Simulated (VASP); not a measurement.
# AlFe with optB86b-vdW: from relaxation to properties, part 2 of 7

Aim: relax AlFe, then compute properties on the relaxed cell. The start is a cell from a database of measured crystal structures.

VASP 6.6.1, plane waves and PAW; the level of theory is named at each step.

So far, moment of the cell, from the last line of the log (μB): step 2 (magnetic order: ferromagnetic) 0.758.

### 4. Magnetic order: antiferromagnetic, q = (1/2, 1/2, 1/2)

Level of this step: optB86b-vdW, spin-polarised from an antiferromagnetic start; plane waves and PAW (Al, Fe) (VASP).

Next, a pattern with opposite moments, which needs a doubled cell; q is given in the reciprocal vectors of the primitive cell.

File INCAR:

```
SYSTEM = AlFe
PREC = Accurate
ENCUT = 400
EDIFF = 1E-06
NELM = 100
ISMEAR = 1
SIGMA = 0.2
LREAL = .FALSE.
ALGO = Normal
GGA = MK
AGGAC = 0
LUSE_VDW = .TRUE.
PARAM1 = 0.1234
PARAM2 = 1
LASPH = .TRUE.
NBANDS = 19
ISPIN = 2
MAGMOM = 0 0 3 -3
LMAXMIX = 4
LORBIT = 11
LWAVE = .FALSE.
LCHARG = .FALSE.
KPAR = 4
ISIF = 2
```

File POSCAR:

```
AlFe
1.0
    5.8200000000      0.0000000000      0.0000000000
    2.9100000000      2.9100000000      0.0000000000
    2.9100000000      0.0000000000      2.9100000000
Al Fe
2 2
Direct
    0.0000000000      0.0000000000      0.0000000000
    0.5000000000      0.0000000000      0.0000000000
    0.7500000000      0.5000000000      0.5000000000
    0.2500000000      0.5000000000      0.5000000000
```

File KPOINTS:

```
Automatic mesh
0
Gamma
8 8 8
0 0 0
```

Potentials, in the order of the species: Al and Fe (PBE family, release 64).

Launch:

```
mpirun -np 4 vasp_std
```

What it wrote:

```text
[... set-up lines as in an earlier step ...]
 entering main loop
       N       E                     dE             d eps       ncg     rms          rms(c)
DAV:   1     0.106235917555E+03    0.10624E+03   -0.74210E+03  2212   0.958E+02
DAV:   2    -0.165678635125E+02   -0.12280E+03   -0.11578E+03  2204   0.234E+02
DAV:   3    -0.209083005562E+02   -0.43404E+01   -0.41969E+01  2610   0.560E+01
DAV:   4    -0.210194404311E+02   -0.11114E+00   -0.11071E+00  2853   0.787E+00
DAV:   5    -0.210229474098E+02   -0.35070E-02   -0.35060E-02  2750   0.145E+00    0.199E+01
DAV:   6    -0.243246449884E+02   -0.33017E+01   -0.53937E+01  2650   0.118E+02    0.243E+01
DAV:   7    -0.181447803217E+02    0.61799E+01   -0.35855E+01  2598   0.799E+01    0.393E+00
DAV:   8    -0.181763221398E+02   -0.31542E-01   -0.63091E-01  2701   0.716E+00    0.263E+00
DAV:   9    -0.181858423476E+02   -0.95202E-02   -0.18362E-01  3516   0.585E+00    0.108E+00
DAV:  10    -0.181941257632E+02   -0.82834E-02   -0.44437E-02  3511   0.287E+00    0.663E-01
DAV:  11    -0.181968101204E+02   -0.26844E-02   -0.92249E-03  3462   0.134E+00    0.343E-01
DAV:  12    -0.181991130751E+02   -0.23030E-02   -0.12124E-02  3508   0.170E+00    0.251E-01
DAV:  13    -0.181994656829E+02   -0.35261E-03   -0.14479E-03  3452   0.472E-01    0.170E-01
DAV:  14    -0.181997371043E+02   -0.27142E-03   -0.17101E-03  3428   0.674E-01    0.824E-02
DAV:  15    -0.181997871516E+02   -0.50047E-04   -0.11134E-04  3410   0.118E-01    0.667E-02
DAV:  16    -0.181998384533E+02   -0.51302E-04   -0.79604E-04  3471   0.461E-01    0.860E-03
DAV:  17    -0.181998437771E+02   -0.53237E-05   -0.40464E-05  3274   0.507E-02    0.401E-03
DAV:  18    -0.181998439776E+02   -0.20056E-06   -0.12740E-06  1258   0.177E-02
   1 F= -.18199844E+02 E0= -.18197614E+02  d E =-.668955E-02  mag=     0.0000
```

Elapsed: 50 s, on 4 MPI ranks of AMD EPYC 9R45, shared host; peak memory 1.6 GiB; 2.6 min of CPU time.

OUTCAR, selected parts (step 4):

```text
  LATTYP: Found a face centered cubic cell.
 ALAT       =     5.8200000000

The static configuration has the point symmetry O_h .

 Found     29 irreducible k-points:

   k-points           NKPTS =     29   k-points in BZ     NKDIM =     29   number of bands    NBANDS=     19

   dimension x,y,z NGX =    40 NGY =   28 NGZ =   28
   dimension x,y,z NGXF=    80 NGYF=   56 NGZF=   56

   ENCUT  =  400.0 eV  29.40 Ry    5.42 a.u.   9.49  6.71  6.71*2*pi/ulx,y,z

   NELECT =      22.0000    total number of electrons

 E-fermi :   7.4415

 spin component 1
 k-point     1 :       0.0000    0.0000    0.0000
  band No.  band energies     occupation
    ...
      2       4.2976      1.00000
      3       4.2976      1.00000
      4       4.2976      1.00000
      5       5.3868      1.00000
      6       5.3868      1.00000
      7       7.5884      0.02872
      8       7.5884      0.02871
      9       7.5884      0.02870
     10       8.2937     -0.00000
     11       8.2937     -0.00000
    ...

 k-point     2 :       0.1250    0.0000    0.0000
  band No.  band energies     occupation
    ...
      2       4.0461      1.00000
      3       4.3992      1.00000
      4       4.3992      1.00000
      5       5.4075      1.00000
      6       5.4075      1.00000
      7       7.4753      0.35949
      8       7.5146      0.21239
      9       7.5146      0.21237
     10       8.0250     -0.00015
     11       8.0250     -0.00015
    ...

 k-point     3 :       0.2500    0.0000    0.0000
  band No.  band energies     occupation
    ...
      5       5.4660      1.00000
      6       5.4660      1.00000
      7       7.1731      1.03366
      8       7.2938      0.97267
      9       7.2938      0.97266
     10       7.4935      0.28806
     11       7.4935      0.28804
     12       7.6441     -0.02642
     13      10.8308     -0.00000
     14      10.8308     -0.00000
    ...

 k-point     4 :       0.3750    0.0000    0.0000
  band No.  band energies     occupation
    ...
      8       6.8093      1.00004
      9       6.9809      1.00267
     10       6.9809      1.00267
     11       7.0221      1.00577
     12       7.0221      1.00577
     13      10.9789     -0.00000
     14      10.9789     -0.00000
     15      11.5853      0.00000
     16      11.5853      0.00000
     17      12.6660      0.00000
    ...

Total vdW correction in eV:      3.8404763

  Total       -3.0033051     -3.0033051     -3.0033051      0.0000000     -0.0000000      0.0000000
  in kB      -97.6339974    -97.6339974    -97.6339974      0.0000000     -0.0000000      0.0000000
  external PRESSURE =     -97.6339974 kB  Pullay stress =       0.0000000 kB

  energy-cutoff  :      400.00
  volume of cell :       49.28
      direct lattice vectors                 reciprocal lattice vectors
     5.820000000  0.000000000  0.000000000     0.171821306 -0.171821306 -0.171821306
     2.910000000  2.910000000  0.000000000     0.000000000  0.343642612  0.000000000
     2.910000000  0.000000000  2.910000000     0.000000000  0.000000000  0.343642612

 POSITION                                       TOTAL-FORCE (eV/Angst)
 -----------------------------------------------------------------------------------
      0.00000      0.00000      0.00000        -0.000000     -0.000000     -0.000000
      2.91000      0.00000      0.00000        -0.000000     -0.000000     -0.000000
      7.27500      1.45500      1.45500         0.000000      0.000000     -0.000000
      4.36500      1.45500      1.45500         0.000000     -0.000000      0.000000
 -----------------------------------------------------------------------------------
    total drift:                                0.000000      0.000000      0.000000

  FREE ENERGIE OF THE ION-ELECTRON SYSTEM (eV)
  ---------------------------------------------------
  free  energy   TOTEN  =       -18.1998439776 eV

  energy  without entropy=      -18.1931544324  energy(sigma->0) =      -18.19761413

Total vdW correction in eV:      3.8405248

 total charge
# of ion       s       p       d       tot
------------------------------------------
    1        0.394   0.420   0.000   0.814
    2        0.394   0.420   0.000   0.814
    3        0.418   0.466   6.482   7.367
    4        0.418   0.466   6.482   7.367
--------------------------------------------------
tot          1.624   1.773  12.965  16.361

 magnetization (x)
# of ion       s       p       d       tot
------------------------------------------
    1        0.000   0.000   0.000   0.000
    2        0.000   0.000   0.000   0.000
    3       -0.000  -0.000  -0.000  -0.000
    4        0.000   0.000   0.000   0.000
--------------------------------------------------
tot          0.000   0.000   0.000   0.000

[... 1 part as in an earlier step ...]

[... 6 further parts left out ...]
```

At this level the cell is under a tension of 9.8 GPa, so at these settings it is away from equilibrium.

Numbers from this step:

```
SCF cycles           : 18
irreducible k-points : 29
symmetry operations  : 48
free energy (TOTEN)  : -18.20 eV
Fermi energy         : 7.441 eV
pressure             : -9.763 GPa
```

The spin moment in the PAW sphere vanishes on all atoms.

The energy lies +16.7 meV an atom from the first pattern. The moments fall under 0.1 μB, and the mesh shows no gap.

### 5. Magnetic order: antiferromagnetic, q = (1/2, 1/2, 0)

Next, a pattern with opposite moments, which needs a doubled cell; q is given in the reciprocal vectors of the primitive cell.

INCAR is that of step 4.

File POSCAR:

```
AlFe
1.0
    5.8200000000      0.0000000000      0.0000000000
    2.9100000000      2.9100000000      0.0000000000
    0.0000000000      0.0000000000      2.9100000000
Al Fe
2 2
Direct
    0.0000000000      0.0000000000      0.0000000000
    0.5000000000      0.0000000000      0.0000000000
    0.0000000000      0.5000000000      0.5000000000
    0.5000000000      0.5000000000      0.5000000000
```

KPOINTS is that of step 4.

Launch:

```
mpirun -np 4 vasp_std
```

What it wrote:

```text
[... set-up lines as in an earlier step ...]
 entering main loop
       N       E                     dE             d eps       ncg     rms          rms(c)
DAV:   1     0.105620283542E+03    0.10562E+03   -0.74969E+03  5708   0.960E+02
DAV:   2    -0.169098021186E+02   -0.12253E+03   -0.11535E+03  5706   0.234E+02
DAV:   3    -0.213098258355E+02   -0.44000E+01   -0.42780E+01  6802   0.563E+01
DAV:   4    -0.214118770647E+02   -0.10205E+00   -0.10176E+00  7359   0.762E+00
DAV:   5    -0.214150374564E+02   -0.31604E-02   -0.31599E-02  7099   0.135E+00    0.196E+01
DAV:   6    -0.247378060195E+02   -0.33228E+01   -0.59329E+01  6914   0.122E+02    0.259E+01
DAV:   7    -0.182296529559E+02    0.65082E+01   -0.36845E+01  6550   0.822E+01    0.377E+00
DAV:   8    -0.182473713801E+02   -0.17718E-01   -0.59595E-01  6493   0.606E+00    0.223E+00
DAV:   9    -0.182236791909E+02    0.23692E-01   -0.63316E-02  8062   0.321E+00    0.123E+00
DAV:  10    -0.182194559503E+02    0.42232E-02   -0.14213E-02  8709   0.136E+00    0.404E-01
DAV:  11    -0.182191962665E+02    0.25968E-03   -0.14596E-03  8090   0.429E-01    0.136E-01
DAV:  12    -0.182192286804E+02   -0.32414E-04   -0.12575E-04  7883   0.129E-01    0.113E-01
DAV:  13    -0.182192046417E+02    0.24039E-04   -0.88342E-06  7888   0.342E-02    0.539E-02
DAV:  14    -0.182192058403E+02   -0.11985E-05   -0.16981E-05  8208   0.507E-02    0.127E-02
DAV:  15    -0.182192058886E+02   -0.48349E-07   -0.22406E-06  3754   0.184E-02
   1 F= -.18219206E+02 E0= -.18216957E+02  d E =-.674574E-02  mag=     0.0000
```

It took 39 s on 4 MPI ranks; peak memory 1.4 GiB.

Parts of OUTCAR (step 5):

```text
   k-points           NKPTS =     75   k-points in BZ     NKDIM =     75   number of bands    NBANDS=     19

   ENCUT  =  400.0 eV  29.40 Ry    5.42 a.u.   9.49  6.71  4.75*2*pi/ulx,y,z

   NELECT =      22.0000    total number of electrons

 E-fermi :   7.5776

 spin component 1
 k-point     1 :       0.0000    0.0000    0.0000
  band No.  band energies     occupation
    ...
      5       5.5184      1.00000
      6       5.5184      1.00000
      7       5.5442      1.00000
      8       6.6161      1.00000
      9       6.6161      1.00000
     10       7.5865      0.46247
     11       7.8036     -0.03390
     12       7.8036     -0.03390
     13       8.3130     -0.00000
     14      10.7914     -0.00000
    ...

 k-point     2 :       0.1250    0.0000    0.0000
  band No.  band energies     occupation
    ...
      6       5.5414      1.00000
      7       6.1174      1.00000
      8       6.6150      1.00000
      9       6.6316      1.00000
     10       7.5055      0.78410
     11       7.7616     -0.01470
     12       7.7884     -0.02985
     13       8.4140     -0.00000
     14      11.0552     -0.00000
     15      12.0046      0.00000
    ...

Total vdW correction in eV:      3.8366906

  Total       -1.8741053     -1.8741053     -3.3319569      0.0000000      0.0000000      0.0000000
  in kB      -60.9250090    -60.9250090   -108.3180917      0.0000000      0.0000000      0.0000000
  external PRESSURE =     -76.7227032 kB  Pullay stress =       0.0000000 kB

 POSITION                                       TOTAL-FORCE (eV/Angst)
 -----------------------------------------------------------------------------------
      0.00000      0.00000      0.00000         0.000000      0.000000     -0.000000
      2.91000      0.00000      0.00000         0.000000      0.000000     -0.000000
      1.45500      1.45500      1.45500        -0.000000     -0.000000      0.000000
      4.36500      1.45500      1.45500         0.000000      0.000000     -0.000000
 -----------------------------------------------------------------------------------
    total drift:                                0.000000      0.000000     -0.000000

  FREE ENERGIE OF THE ION-ELECTRON SYSTEM (eV)
  ---------------------------------------------------
  free  energy   TOTEN  =       -18.2192058886 eV

  energy  without entropy=      -18.2124601443  energy(sigma->0) =      -18.21695731

Total vdW correction in eV:      3.8366574

 magnetization (x)
# of ion       s       p       d       tot
------------------------------------------
    1        0.000   0.000   0.000   0.000
    2        0.000   0.000   0.000   0.000
    3        0.010   0.002   0.941   0.953
    4       -0.010  -0.002  -0.941  -0.953
--------------------------------------------------
tot          0.000   0.000  -0.000  -0.000

[... 1 part as in an earlier step ...]

[... 14 further parts left out ...]
```

At this level the cell is under a tension of 7.7 GPa, so at these settings it is away from equilibrium.

Numbers from this step:

```
SCF cycles              : 15
irreducible k-points    : 75
symmetry operations     : 16
free energy (TOTEN)     : -18.22 eV
energy at zero smearing : -18.22 eV
Fermi energy            : 7.578 eV
pressure                : -7.672 GPa
```

Spin moment in the PAW sphere by atom:

| atom | spin moment in the PAW sphere (μB) |
| --- | --- |
| Al1 | 0.000 |
| Al2 | 0.000 |
| Fe3 | 0.953 |
| Fe4 | -0.953 |

The energy lies +11.9 meV an atom from the first pattern. The run ends antiferromagnetic with a largest moment of 0.95 μB, and the mesh shows no gap.

### 6. The orders side by side

This step: collinear orders at optB86b-vdW; plane waves and PAW (VASP 6.6.1).

Derived from the runs above.

Patterns, by row:

| start | atoms | energy less that of the first (meV/atom) | largest site moment (μB) | end state |
| --- | --- | --- | --- | --- |
| ferromagnetic | 2 | 0 | 0.8 | ferromagnetic |
| antiferromagnetic, q = (0, 0, 1/2) | 4 | 15.4 | 0.79 | antiferromagnetic |
| antiferromagnetic, q = (1/2, 1/2, 1/2) | 4 | 16.7 | 0 | non-magnetic |
| antiferromagnetic, q = (1/2, 1/2, 0) | 4 | 11.9 | 0.95 | antiferromagnetic |

The session goes on in the lowest magnetic state found: ferromagnetic. The next one lies 11.9 meV an atom higher.

[end of part 2 of 7]

[Lines on the potential files, build, host, timing and source positions are cut from VASP's logs without a mark.]

[Logs are printed without paths, hosts, clocks, repeated set-up lines and the standing remarks that a program may print on its own settings, such as how far it seeks lower states.]

[Hosts, paths, dates, database ids (printed as entryN), source tags and the programs' standing remarks are cut or masked in the printed files.]

[A measured line is paired with the nearest computed mode of its activity, which favours agreement.]

[In band tables of VASP the shares of atoms and orbitals are scaled to a sum of 1 inside the atoms' spheres.]
